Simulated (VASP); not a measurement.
This run uses PBEsol GGA with VASP's PBE PAW potentials (set 64) (plane waves; VASP).

VASP input:

### POSCAR
```
Be2C
1.0
  0.0000000000   2.1250549071   2.1250549071
  2.1250549071   0.0000000000   2.1250549071
  2.1250549071   2.1250549071   0.0000000000
Be C
2 1
Cartesian
  1.0625274536   1.0625274536   1.0625274536
  3.1875823607   3.1875823607   3.1875823607
  0.0000000000   0.0000000000   0.0000000000
```

**KPOINTS**
```
Automatic
0
Gamma
  9 9 9
0 0 0
```

**INCAR**
```
ALGO = Normal
EDIFF = 1E-6
EDIFFG = -0.02
ENCUT = 620
GGA = PS
IBRION = 2
ISIF = 3
ISMEAR = 0
LASPH = .True.
LCHARG = .False.
LREAL = .False.
LWAVE = .False.
NELM = 100
NSW = 40
PREC = Accurate
PSTRESS = 200
SIGMA = 0.05
SYSTEM = Be2C
```

POTCAR, in this order: Be C (PBE.64 set). Program: vasp_std.

**Question.** What will the output report for the number of irreducible k-points (NKPTS), largest plane-wave count, number of space-group operations, FFT grid (NGX, NGY, NGZ)?

**Answer.** 
- number of irreducible k-points (NKPTS) = 35
- largest plane-wave count = 684
- number of space-group operations = 48
- FFT grid (NGX, NGY, NGZ) = 24 × 24 × 24

The compound is Be2C in the antifluorite structure. This run relaxes it under an external pressure of 20 GPa. Symmetry was kept, so distortions that lower it aren't found.
